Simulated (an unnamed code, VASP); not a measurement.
# Cross-check of HfO2 (random alloy of the tetragonal HfO2 with Si on Hf sites line, x = 0) between VASP and the unnamed code, part 2 of 2

One calculation is typed for both programs; each brings its own data sets. How far apart do they land? Of the first pair: The structure shown is the start of the unnamed-code relaxation below; VASP solves that cell, so the two are compared at the walk's first step.

VASP 6.6.1 and the unnamed code.

So far. Step 3 (VASP: single point, PBE, start cell, pair 1): The run ends at a pressure of -1.44 GPa, with forces up to 1.4 eV/Å.

### Step 5. The unnamed code: relaxation, PBE

This run makes the geometry at which the two programs are then compared. The cell compared in this pair holds 1094.32 Å³, against 1078.48 Å³ for the pair before.

The structure compared here is the end of the unnamed-code relaxation.

This is the run of step 2 again, met here at its other cell.

### Step 6. VASP: single point, PBE, relaxed cell, pair 2

The same cell, functional, mesh and smearing now go to VASP, with its own data sets.

The input, INCAR:

```
SYSTEM = HfO2
PREC = Accurate
ENCUT = 600
EDIFF = 1E-06
NELM = 120
ISMEAR = -1
SIGMA = 0.025
LREAL = Auto
ALGO = Normal
GGA = PE
NBANDS = 419
LASPH = .TRUE.
LORBIT = 11
LWAVE = .FALSE.
LCHARG = .FALSE.
ISIF = 2
GGA_COMPAT = .FALSE.
EFERMI = MIDGAP
```

The input, POSCAR:

```
HfO2
1.0
   10.1948650000      0.0000570000      0.0045210000
    0.0000570000     10.1948750000      0.0012990000
    0.0046570000      0.0013380000     10.5289000000
Hf O
32 64
Direct
    0.2503300000      0.3746600000      0.1252000000
    0.2493300000      0.1253500000      0.3752400000
    0.0003400000      0.1246900000      0.1251500000
    0.9993900000      0.3753400000      0.3752100000
    0.2501300000      0.3763100000      0.6252900000
    0.2509900000      0.1250600000      0.8752200000
    0.0001200000      0.1262700000      0.6252700000
    0.0009200000      0.3750800000      0.8752600000
    0.2502800000      0.8747100000      0.1253500000
    0.2493500000      0.6252500000      0.3751900000
    0.0002800000      0.6247500000      0.1250500000
    0.9994200000      0.8752700000      0.3752900000
    0.2501900000      0.8762800000      0.6251700000
    0.2509400000      0.6251700000      0.8752500000
    0.0002000000      0.6262200000      0.6253600000
    0.0008900000      0.8751500000      0.8751900000
    0.7503700000      0.3747100000      0.1253000000
    0.7493800000      0.1253700000      0.3753100000
    0.5003900000      0.1246600000      0.1252400000
    0.4993300000      0.3753700000      0.3751600000
    0.7501000000      0.3762700000      0.6252100000
    0.7509300000      0.1250400000      0.8751800000
    0.5000800000      0.1263200000      0.6251900000
    0.5009800000      0.3750600000      0.8753000000
    0.7503300000      0.8747400000      0.1254400000
    0.7494200000      0.6252900000      0.3752400000
    0.5002900000      0.6247200000      0.1251300000
    0.4993600000      0.8752900000      0.3752200000
    0.7501500000      0.8762200000      0.6251100000
    0.7508800000      0.6251400000      0.8752300000
[... 60 atom lines left out ...]
    0.8753800000      0.4998600000      0.9718200000
    0.8752500000      0.5007200000      0.7218400000
    0.8745500000      0.7502500000      0.5286400000
    0.8755400000      0.7504800000      0.7786300000
    0.6250800000      0.7495600000      0.9718600000
    0.6253400000      0.7507500000      0.7218400000
```

The input, KPOINTS:

```
Automatic mesh
0
Gamma
2 2 2
0 0 0
```

PAW data sets: Hf_pv and O (PBE family, release 64).

Started as:

```console
> export OMP_NUM_THREADS=3
> mpirun -np 1 vasp_std
```

What it wrote:

```text
[... set-up lines as in an earlier step ...]
 entering main loop
       N       E                     dE             d eps       ncg     rms          rms(c)
DAV:   1     0.535439797306E+04    0.53544E+04   -0.43296E+05  6704   0.188E+03
DAV:   2    -0.707333785054E+03   -0.60617E+04   -0.58426E+04  8008   0.477E+02
DAV:   3    -0.114068110024E+04   -0.43335E+03   -0.43070E+03  7704   0.111E+02
DAV:   4    -0.115004527122E+04   -0.93642E+01   -0.93247E+01  7760   0.170E+01
[...]
DAV:  14    -0.971312520639E+03    0.71962E-06   -0.20781E-05  8024   0.654E-03    0.893E-03
DAV:  15    -0.971312523216E+03   -0.25771E-05   -0.35745E-06  5632   0.354E-03    0.859E-03
DAV:  16    -0.971312522767E+03    0.44883E-06   -0.15325E-06  4464   0.211E-03
   1 F= -.97131252E+03 E0= -.97131252E+03  d E =0.000000E+00
```

Parts of OUTCAR (step 6):

```text
  FREE ENERGIE OF THE ION-ELECTRON SYSTEM (eV)
  ---------------------------------------------------
  free  energy   TOTEN  =      -971.3125227670 eV

  energy  without entropy=     -971.3125227670  energy(sigma->0) =     -971.31252277
```

The run ends at a pressure of -3.40 GPa, with forces up to 0.052 eV/Å.

### Step 7. Comparison

What differs besides the data sets and the points named for the pairs above, as far as they apply: the data sets hold 1216 valence electrons in the unnamed code (on its default PAW (the set named soft_2) files) and 704 in VASP; the cutoff is 420 eV in the unnamed code and 600 eV in VASP (PREC = Accurate, projectors in real space). Total energies have different zeros and are not compared.

Both answers:

| quantity | unnamed code | VASP | difference |
| --- | --- | --- | --- |
| pressure (GPa) | 0.00 | -3.40 | +3.40 |
| gap on the k mesh (eV) | 4.671 | 4.650 | +0.021 |

Forces on 7 of the 96 atoms, those with the largest forces and the largest differences (eV/Å; atoms numbered as in POSCAR):

| atom | unnamed code x, y, z | VASP x, y, z |
| --- | --- | --- |
| O42 | 0.000, 0.000, 0.000 | 0.001, -0.002, 0.051 |
| O55 | -0.001, 0.000, 0.000 | -0.002, -0.002, -0.052 |
| O61 | -0.001, 0.000, 0.000 | 0.001, 0.001, 0.052 |
| O75 | 0.000, 0.000, -0.001 | 0.001, 0.001, -0.052 |
| O82 | 0.000, 0.000, 0.000 | -0.002, 0.001, 0.052 |
| O83 | 0.000, 0.001, 0.000 | -0.002, -0.001, -0.051 |
| O87 | -0.001, -0.001, 0.000 | -0.002, -0.002, -0.051 |

The forces differ by 24 meV/Å r.m.s., where the r.m.s. force is 0.000 eV/Å in the unnamed code and 0.024 eV/Å in VASP: the atoms lie near their places of rest in the unnamed code, so a percentage would say little (all taken over all components). A gap on the mesh is an upper bound, since the band edges may lie between its points; neither run holds spin-orbit coupling, which can move the band edges of a compound of Hf.

### Step 8. Results

```
r.m.s. force difference (single point, PBE, start cell, pair 1)   : 5.8 % of the r.m.s. force
r.m.s. force difference (single point, PBE, relaxed cell, pair 2) : 24 meV/Å
difference in pressure (single point, PBE, relaxed cell, pair 2)  : 3.4 GPa
```

The difference in pressure is 3.4 GPa (single point, PBE, relaxed cell, pair 2), beyond the 1 GPa picked in this series as the mark of a large difference. The data sets hold unlike numbers of valence electrons (1216 in the unnamed code and 704 in VASP), so part of the differences may come from the potentials. What causes the difference of the single point, PBE, start cell, pair 1 pair stays open here. By the marks of this series, far apart in the single point, PBE, relaxed cell, pair 2 pair: the r.m.s. force difference, 24 meV/Å and the difference in pressure, 3.4 GPa. What causes the difference of the single point, PBE, relaxed cell, pair 2 pair stays open here. How closely two codes agree says nothing of how well the functional describes the real material.

[Lines on the potential files, build, host, timing and source positions are cut from VASP's logs without a mark.]

[Logs are printed without paths, hosts, clocks, repeated set-up lines and the standing remarks that a program may print on its own settings, such as how far it seeks lower states.]

[Hosts, paths, dates, database ids (printed as entryN), source tags and the programs' standing remarks are cut or masked in the printed files.]

[VASP runs that did not converge can be left out without a line of their own.]
